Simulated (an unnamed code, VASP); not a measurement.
One calculation of Ta2Al3, two programs

Contents of INCAR:

```
ALGO     = Fast           # electronic algorithm
EDIFF    = 1E-6           # SCF threshold, eV
EDIFFG   = -0.04          # ionic threshold
ENCUT    = 600            # plane-wave cutoff, eV
GGA      = PE             # functional
IBRION   = 2              # ionic algorithm
ISIF     = 3              # what is computed and relaxed
ISMEAR   = 0              # smearing method
LASPH    = T              # aspherical terms in the spheres
LCHARG   = F              # write CHGCAR
LREAL    = F              # projectors in reciprocal space
LWAVE    = F              # write WAVECAR
NELM     = 80             # most SCF steps
NSW      = 90             # ionic steps
PREC     = Accurate       # precision mode
SIGMA    = 0.1            # smearing width, eV
```

The input KPOINTS:

```
k-points
0
Gamma
  6 6 4
```

POSCAR

```
Ta2Al3
1.0
    4.0910563600      0.0000000000      0.0000000000
   -2.0455281800      3.5429587300      0.0000000000
    0.0000000000      0.0000000000      4.9621067600
Ta Al
2 3
Direct
    0.6666666700      0.3333333300      0.8575603400
    0.3333333300      0.6666666700      0.1424396600
    0.6666666700      0.3333333300      0.3600405200
    0.3333333300      0.6666666700      0.6399594800
    0.0000000000      0.0000000000      0.0000000000
```

Input for the unnamed code:

```yaml
crystal:
  lattice:
    - [4.09105636, 0.0, 0.0]
    - [-2.04552818, 3.54295873, 0.0]
    - [0.0, 0.0, 4.96210676]
  atoms:
    - { symbol: Ta, position: [0.66666667, 0.33333333, 0.85756034] }
    - { symbol: Ta, position: [0.33333333, 0.66666667, 0.14243966] }
    - { symbol: Al, position: [0.66666667, 0.33333333, 0.36004052] }
    - { symbol: Al, position: [0.33333333, 0.66666667, 0.63995948] }
    - { symbol: Al, position: [0.0, 0.0, 0.0] }
basis:
  ecutwfc: 420
kpoints:
  mp_grid: { grid: [6, 6, 4] }
hamiltonian:
  xc: pbe
scf:
  occupations: { method: gaussian, width: 0.1 }
  lower_state_search: "off"
output:
  forces: true
  stress: true
  eigenvalues: true
relax:
  adjacent_minimum: "off"
  f_tol: 0.04
  max_steps: 70
  cell: { stress_tol: 0.4 }
```

Change from the starting cell: species swapped into the Ga3Ni2 type (P-3m1, No. 164).

Alike in both runs: task relaxation of cell and atoms; functional PBE; k mesh 6 × 6 × 4; occupations gaussian, width 0.1 eV; no spin polarisation.

|  | VASP | unnamed code |
| --- | --- | --- |
| version | VASP 6.6.1 | unnamed code |
| potentials or method | VASP PAW PBE potentials, release 64 (Ta_pv, Al) | scalar-relativistic, plane waves, PAW |
| plane-wave cutoff (eV) | 600 | 420 |
| valence electrons in the cell | 31 | 35 |

|  | VASP | unnamed code | unnamed code less VASP |
| --- | --- | --- | --- |
| gap on the k mesh at the Fermi level, each at its own relaxed structure (eV) | none | none | - |
| relaxed volume (Å³/atom) | 19.68 | 19.64 | -0.041 |
| relaxed cell length with the largest relative difference (Å) | 4.525 | 4.521 | -0.0038 |
| energy change over the relaxation (meV/atom) | -751 | -748 | +3.0 |

A gap of «none» marks a metal or a gap that the smearing closes. The two sets of potentials don't hold the same shells in valence.

Caveats: the volume moved by over 15 % (VASP). The runs have no spin-orbit coupling, so splittings on Ta are missing.

Cost of the runs:

|  | unnamed code | VASP |
| --- | --- | --- |
| wall time | 26 s | not given |
| run on | 1 thread | 1 core |
| processor | Arm Neoverse V1 | AMD EPYC 7R43 (Zen 3) |
| launch command | `dft run input.yaml --threads 1 --pin off --max-ram 2560MiB --backend cpu --events-out ev --progress --plain --runs-dir out` | `mpirun -np 1 vasp_std > vasp.out` |

Each run was timed once on a host shared with other jobs, which can slow it. The unnamed code's time covers its whole relaxation, of 9 steps. The unnamed code was a development build.
